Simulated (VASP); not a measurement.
# MgV2O4 (Fd-3m) in VASP: single point with r2SCAN

Aim: the single point of MgV2O4 with r2SCAN.

Program: VASP 6.6.1. These are calculated values, not measurements. Logs are shortened: lines on timing, memory, paths and dates and some standing lists are left out, and cuts for length are marked.

## Step 1: The cell of the first run

The structure is cubic, space group Fd-3m (No. 227). Conventional cell: a = 8.364 Å, b = 8.364 Å, c = 8.364 Å, α = 90.00°, β = 90.00°, γ = 90.00°. Mg (site symmetry -43m) has 4 O at 1.98 Å within 2.6 Å. V (site symmetry -3m) has 6 O at 2.00 Å within 2.6 Å. O (site symmetry 3m) has 1 Mg at 1.98 Å and 3 V at 2.00 Å and 3 O at 2.67 Å within 2.7 Å.

## Step 2: Single point, r2SCAN

Contents of POSCAR:

```
MgV2O4
1.0
    0.0000000000      4.1820313300      4.1820313300
    4.1820313300      0.0000000000      4.1820313300
    4.1820313300      4.1820313300      0.0000000000
Mg V O
2 4 8
Direct
    0.1250000000      0.1250000000      0.1250000000
    0.8750000000      0.8750000000      0.8750000000
    0.5000000000      0.5000000000      0.5000000000
    0.0000000000      0.5000000000      0.5000000000
    0.5000000000      0.5000000000      0.0000000000
    0.5000000000      0.0000000000      0.5000000000
    0.2620000000      0.2620000000      0.2620000000
    0.2860000000      0.7380000000      0.7380000000
    0.2620000000      0.2620000000      0.7140000000
    0.7380000000      0.2860000000      0.7380000000
    0.7140000000      0.2620000000      0.2620000000
    0.7380000000      0.7380000000      0.7380000000
    0.2620000000      0.7140000000      0.2620000000
    0.7380000000      0.7380000000      0.2860000000
```

Contents of INCAR.step1:

```
ALGO = Normal ; EDIFF = 1E-4
ENCUT = 520 ; GGA = PE
ISMEAR = -1 ; LASPH = True
LCHARG = False ; LREAL = False
LWAVE = True ; NBANDS = 65
NELM = 100 ; PREC = Accurate
SIGMA = 0.1
```

Contents of INCAR.step2:

```
ALGO = Normal ; EDIFF = 1E-6
ENCUT = 520 ; ISIF = 2
ISMEAR = -1 ; ISTART = 1
LASPH = True ; LCHARG = False
LMIXTAU = True ; LREAL = False
LWAVE = False ; METAGGA = R2SCAN
NBANDS = 65 ; NELM = 100
PREC = Accurate ; SIGMA = 0.1
```

Contents of KPOINTS:

```
k-points
0
Gamma
  7 7 7
```

Potentials or basis: VASP PAW PBE potentials, release 64 (Mg, V_sv, O).

Launch:

```
> cat potpaw_PBE.64/Mg/POTCAR potpaw_PBE.64/V_sv/POTCAR potpaw_PBE.64/O/POTCAR > POTCAR
> cp INCAR.step1 INCAR
> mpirun -np 1 vasp_std > vasp.out
> cp INCAR.step2 INCAR
> mpirun -np 1 vasp_std > vasp.out
```

OUTCAR:

```text
EDIFF = 1E-6
   ENCUT = 520
   ISIF = 2
   ISMEAR = -1
   ISTART = 1
   LASPH = True
   LREAL = False
   METAGGA = R2SCAN
   NELM = 100
   PREC = Accurate

 ion  position               nearest neighbor table
   1  0.125  0.125  0.125-   7 1.98   9 1.98  11 1.98  13 1.98   2 3.62   2 3.62   2 3.62   2 3.62

   2  0.875  0.875  0.875-   8 1.98  10 1.98  12 1.98  14 1.98   1 3.62   1 3.62   1 3.62   1 3.62

   3  0.500  0.500  0.500-   8 2.00   9 2.00  10 2.00  11 2.00  13 2.00  14 2.00
   4  0.000  0.500  0.500-   9 2.00  10 2.00  13 2.00  14 2.00   7 2.00  12 2.00
   5  0.500  0.500  0.000-   8 2.00  10 2.00  11 2.00  13 2.00  12 2.00   7 2.00
   6  0.500  0.000  0.500-   8 2.00   9 2.00  11 2.00  14 2.00  12 2.00   7 2.00
   7  0.262  0.262  0.262-   1 1.98   4 2.00   5 2.00   6 2.00
   8  0.286  0.738  0.738-   2 1.98   5 2.00   6 2.00   3 2.00
   9  0.262  0.262  0.714-   1 1.98   4 2.00   6 2.00   3 2.00
  10  0.738  0.286  0.738-   2 1.98   4 2.00   5 2.00   3 2.00
  11  0.714  0.262  0.262-   1 1.98   5 2.00   6 2.00   3 2.00
  12  0.738  0.738  0.738-   2 1.98   4 2.00   5 2.00   6 2.00
  13  0.262  0.714  0.262-   1 1.98   4 2.00   5 2.00   3 2.00
  14  0.738  0.738  0.286-   2 1.98   4 2.00   6 2.00   3 2.00

  LATTYP: Found a face centered cubic cell.
 ALAT       =     8.3640626600

  Lattice vectors:

 A1 = (   0.0000000000,   4.1820313300,   4.1820313300)
 A2 = (   4.1820313300,   0.0000000000,   4.1820313300)
 A3 = (   4.1820313300,   4.1820313300,   0.0000000000)

Analysis of symmetry for initial positions (statically):
=====================================================================
 Subroutine PRICEL returns:
 Original cell was already a primitive cell.

 Routine SETGRP: Setting up the symmetry group for a
 face centered cubic supercell.

 Subroutine GETGRP returns: Found 48 space group operations
 (whereof 12 operations were pure point group operations)
 out of a pool of 48 trial point group operations.

The static configuration has the point symmetry D_3d.
 The point group associated with its full space group is O_h .

Analysis of symmetry for dynamics (positions and initial velocities):
=====================================================================
 Subroutine PRICEL returns:
 Original cell was already a primitive cell.

 Routine SETGRP: Setting up the symmetry group for a
 face centered cubic supercell.

 Subroutine GETGRP returns: Found 48 space group operations
 (whereof 12 operations were pure point group operations)
 out of a pool of 48 trial point group operations.

The dynamic configuration has the point symmetry D_3d.
 The point group associated with its full space group is O_h .

 Subroutine INISYM returns: Found 48 space group operations
 (whereof 12 operations are pure point group operations),
 and found     1 'primitive' translations

----------------------------------------------------------------------------------------

                                     Primitive cell

  volume of cell :     146.2823

  direct lattice vectors                    reciprocal lattice vectors
     0.000000000  4.182031330  4.182031330    -0.119559123  0.119559123  0.119559123
     4.182031330  0.000000000  4.182031330     0.119559123 -0.119559123  0.119559123
     4.182031330  4.182031330  0.000000000     0.119559123  0.119559123 -0.119559123

  length of vectors
     5.914285425  5.914285425  5.914285425     0.207082476  0.207082476  0.207082476

  position of ions in fractional coordinates (direct lattice)
     0.125000000  0.125000000  0.125000000
     0.875000000  0.875000000  0.875000000
     0.500000000  0.500000000  0.500000000
     0.000000000  0.500000000  0.500000000
     0.500000000  0.500000000  0.000000000
     0.500000000  0.000000000  0.500000000
     0.262000000  0.262000000  0.262000000
     0.286000000  0.738000000  0.738000000
     0.262000000  0.262000000  0.714000000
     0.738000000  0.286000000  0.738000000
     0.714000000  0.262000000  0.262000000
     0.738000000  0.738000000  0.738000000
     0.262000000  0.714000000  0.262000000
     0.738000000  0.738000000  0.286000000

  ion indices of the primitive-cell ions
   primitive index   ion index
                 1           1
                 2           2
                 3           3
                 4           4
                 5           5
                 6           6
                 7           7
                 8           8
                 9           9
                10          10
                11          11
                12          12
                13          13
                14          14

----------------------------------------------------------------------------------------

 KPOINTS: k-points

Automatic generation of k-mesh.
 Grid dimensions read from file:
 generate k-points for:    7    7    7

 Generating k-lattice:

  Cartesian coordinates                     Fractional coordinates (reciprocal lattice)
    -0.017079875  0.017079875  0.017079875     0.142857143  0.000000000  0.000000000
     0.017079875 -0.017079875  0.017079875     0.000000000  0.142857143  0.000000000
     0.017079875  0.017079875 -0.017079875     0.000000000  0.000000000  0.142857143

  Length of vectors
     0.029583211  0.029583211  0.029583211

  Shift w.r.t. Gamma in fractional coordinates (k-lattice)
     0.000000000  0.000000000  0.000000000

 Subroutine IBZKPT returns following result:
 ===========================================

 Found     20 irreducible k-points:

 Following reciprocal coordinates:
            Coordinates               Weight
  0.000000  0.000000  0.000000      1.000000
  0.142857  0.000000  0.000000      8.000000
  0.285714  0.000000  0.000000      8.000000
  0.428571  0.000000  0.000000      8.000000
  0.142857  0.142857  0.000000      6.000000
  0.285714  0.142857  0.000000     24.000000
[... 12 lines left out ...]
 -0.428571  0.428571  0.142857     24.000000
 -0.285714  0.428571  0.142857     24.000000
   k-points           NKPTS =     20   k-points in BZ     NKDIM =     20   number of bands    NBANDS=     65
   number of dos      NEDOS =    301   number of ions     NIONS =     14
   total plane-waves  NPLWV = 110592
   dimension x,y,z NGX =    48 NGY =   48 NGZ =   48
   dimension x,y,z NGXF=    96 NGYF=   96 NGZF=   96
   ions per type =               2   4   8
   NGX,Y,Z   is equivalent  to a cutoff of  13.49, 13.49, 13.49 a.u.
   NGXF,Y,Z  is equivalent  to a cutoff of  26.98, 26.98, 26.98 a.u.
 SYSTEM =  unknown system
   PREC   = accura    normal or accurate (medium, high low for compatibility)
   ISTART =      1    job   : 0-new  1-cont  2-samecut
   ICHARG =      0    charge: 1-file 2-atom 10-const
   ISPIN  =      1    spin polarized calculation?
   LNONCOLLINEAR =      F non collinear calculations
   LSORBIT =      F    spin-orbit coupling
   LASPH  =      T    aspherical Exc in radial PAW
   ENCUT  =  520.0 eV  38.22 Ry    6.18 a.u.  11.00 11.00 11.00*2*pi/ulx,y,z
   NELM   =    100;   NELMIN=  2; NELMDL=  0     # of ELM steps
   EDIFF  = 0.1E-05   stopping-criterion for ELM
   LREAL  =      F    real-space projection
   EDIFFG = 0.1E-04   stopping-criterion for IOM
   NSW    =      0    number of steps for IOM
   IBRION =     -1    ionic relax: 0-MD 1-quasi-New 2-CG
   NFREE  =      0    steps in history (QN), initial steepest desc. (CG)
   ISIF   =      2    stress and relaxation
   ISYM   =      2    0-nonsym 1-usesym 2-fastsym
   POTIM  = 0.5000    time-step for ionic-motion
   TEBEG  =    0.0;   TEEND  =   0.0 temperature during run
   PSTRESS=    0.0 pullay stress
   NELECT =     104.0000    total number of electrons
   NUPDOWN=      -1.0000    fix difference up-down
   EMIN   =  10.00;   EMAX   =-10.00  energy-range for DOS
   EFERMI =   0.00;   METHOD = LEGACY
   ISMEAR =    -1;   SIGMA  =   0.10  broadening in eV -4-tet -1-fermi 0-gaus
   EFERMI_NEDOS =   21; number of points for ismear=-14 and -15
   IALGO  =     38    algorithm
   IMIX   =      4    mixing-type and parameters
     AMIX     =   0.40;   BMIX     =  1.00
     AMIX_MAG =   1.60;   BMIX_MAG =  1.00
  volume/ion in A,a.u.               =      10.45        70.51
  Fermi-wavevector in a.u.,A,eV,Ry     =   1.461129  2.761134 29.047064  2.134899
  Thomas-Fermi vector in A             =   2.577497
   LORBIT       =      0    0 simple, 1 ext, 2 COOP (PROOUT), +10 PAW based schemes
   METAGGA = R2SCAN    functional components
   LHFCALC =     F    Hartree Fock is set to
   AEXX    =    0.0000 exact exchange contribution
   IVDW    =     0    specifies the selected vdW correction
   LEPSILON=     F    determine dielectric tensor
   LRPA    =     F    only Hartree local field effects (RPA)
 non-spin polarized calculation
  energy-cutoff  :      520.00
  volume of cell :      146.28
 maximum number of plane-waves:      3956
 NGX is ok and might be reduce to    48
   NGX = 21   NGY = 21   NGZ = 21

 number of electron     103.9999980 magnetization

 Free energy of the ion-electron system (eV)
  ---------------------------------------------------
  ext. energy  EPLUGINS =         0.00000000
  ---------------------------------------------------
  free energy    TOTEN  =      -148.15216672 eV

  energy without entropy =     -147.64059888  energy(sigma->0) =     -147.89638280

 E-fermi :   7.4720     XC(G=0): -11.9695

 val. band max:        7.4653239320   @ k =  -0.2857   0.1429   0.0000
 cond. band min:       7.4757609939   @ k =   0.2857   0.1429   0.0000
 fundamental gap:      0.0104370619
 Fermi energy:         7.4720198791

 k-point     1 :       0.0000    0.0000    0.0000
  band No.  band energies     occupation
      1     -60.6973      2.00000
      2     -60.6545      2.00000
      3     -60.6545      2.00000
      4     -60.6545      2.00000
      5     -33.8133      2.00000
      6     -33.5597      2.00000
[... 56 lines left out ...]
     63      10.5340      0.00000
     64      10.5619      0.00000

 k-point     2 :       0.1429    0.0000    0.0000
  band No.  band energies     occupation
      1     -60.6957      2.00000
      2     -60.6561      2.00000
      3     -60.6545      2.00000
      4     -60.6545      2.00000
      5     -33.8005      2.00000
      6     -33.5585      2.00000
[... 56 lines left out ...]
     63      10.4699      0.00000
     64      10.5031      0.00000

 k-point     3 :       0.2857    0.0000    0.0000
  band No.  band energies     occupation
      1     -60.6916      2.00000
      2     -60.6602      2.00000
      3     -60.6545      2.00000
      4     -60.6545      2.00000
      5     -33.7689      2.00000
      6     -33.5542      2.00000
[... 1128 lines left out ...]
     63       9.8734      0.00000
     64       9.8824      0.00000

 k-point    20 :      -0.2857    0.4286    0.1429
  band No.  band energies     occupation
      1     -60.6789      2.00000
      2     -60.6730      2.00000
      3     -60.6545      2.00000
      4     -60.6545      2.00000
      5     -33.6703      2.00000
      6     -33.6226      2.00000
[... 56 lines left out ...]
     63       9.8937      0.00000
     64       9.9114      0.00000
 [bands above 64 left out]

------------------------ aborting loop because EDIFF is reached ----------------------------------------

  FORCE on cell =-STRESS in cart. coord.  units (eV):
  Direction    XX          YY          ZZ          XY          YZ          ZX
  --------------------------------------------------------------------------------------
  -------------------------------------------------------------------------------------
  Total       -0.8857539     -0.8857539     -0.8857539      0.0000000     -0.0000000      0.0000000
  in kB       -9.7013420     -9.7013420     -9.7013420      0.0000000     -0.0000000      0.0000000
  external PRESSURE =      -9.7013420 kB  Pullay stress =       0.0000000 kB

 VOLUME and BASIS-vectors are now :
 -----------------------------------------------------------------------------
  energy-cutoff  :      520.00
  volume of cell :      146.28
      direct lattice vectors                 reciprocal lattice vectors
     0.000000000  4.182031330  4.182031330    -0.119559123  0.119559123  0.119559123
     4.182031330  0.000000000  4.182031330     0.119559123 -0.119559123  0.119559123
     4.182031330  4.182031330  0.000000000     0.119559123  0.119559123 -0.119559123

 POSITION                                       TOTAL-FORCE (eV/Angst)
 -----------------------------------------------------------------------------------
      1.04551      1.04551      1.04551        -0.000000     -0.000000      0.000000
      7.31855      7.31855      7.31855         0.000000     -0.000000      0.000000
      4.18203      4.18203      4.18203         0.000000     -0.000000      0.000000
      4.18203      2.09102      2.09102         0.000000     -0.000000      0.000000
      2.09102      2.09102      4.18203         0.000000     -0.000000      0.000000
      2.09102      4.18203      2.09102        -0.000000     -0.000000      0.000000
      2.19138      2.19138      2.19138        -0.813736     -0.813736     -0.813736
      6.17268      4.28240      4.28240         0.813736     -0.813736     -0.813736
      4.08166      4.08166      2.19138         0.813736      0.813736     -0.813736
      4.28240      6.17268      4.28240        -0.813736      0.813736     -0.813736
      2.19138      4.08166      4.08166        -0.813736      0.813736      0.813736
      6.17268      6.17268      6.17268         0.813736      0.813736      0.813736
      4.08166      2.19138      4.08166         0.813736     -0.813736      0.813736
      4.28240      4.28240      6.17268        -0.813736     -0.813736      0.813736
 -----------------------------------------------------------------------------------
    total drift:                               -0.000000     -0.000000      0.000000

  FREE ENERGIE OF THE ION-ELECTRON SYSTEM (eV)
  ---------------------------------------------------
  free  energy   TOTEN  =      -148.1521667164 eV

  energy  without entropy=     -147.6405988783  energy(sigma->0) =     -147.89638280
```

Wall time 9.9 min (1 thread of Intel Xeon Platinum 8559C (Emerald Rapids), shared host); peak memory 0.44 GiB.

Results:

- Free energy: -148.1522 eV
- Pressure: -1.0 GPa
- Largest force: 1.409 eV/Å
- Band gap on the k mesh: zero (bands 52 and 53 overlap by 0.31 eV)

Forces in eV/Å, atoms in the order of the input:
```
Mg   0.000  0.000  0.000
Mg   0.000  0.000  0.000
V    0.000  0.000  0.000
V    0.000  0.000  0.000
V    0.000  0.000  0.000
V    0.000  0.000  0.000
O   -0.814 -0.814 -0.814
O    0.814 -0.814 -0.814
O    0.814  0.814 -0.814
O   -0.814  0.814 -0.814
O   -0.814  0.814  0.814
O    0.814  0.814  0.814
O    0.814 -0.814  0.814
O   -0.814 -0.814  0.814
```

Levels at points of the mesh, in eV from the Fermi level:
```csv
k point,band 49,band 50,band 51,band 52,band 53,band 54,band 55,band 56
"(0.00, 0.00, 0.00)",-1.32,-1.32,-0.41,-0.13,-0.13,-0.13,0.78,0.78
```

Caveat: the PAW data sets were made with another functional, which shifts forces and pressure a little; the run has no spin polarisation; semilocal functionals often make such compounds metallic where correlation or magnetic order opens a gap, which also shifts bond lengths. With open d or f shells a metallic result of r2SCAN can be an artefact of self-interaction; +U or a hybrid may open a gap.
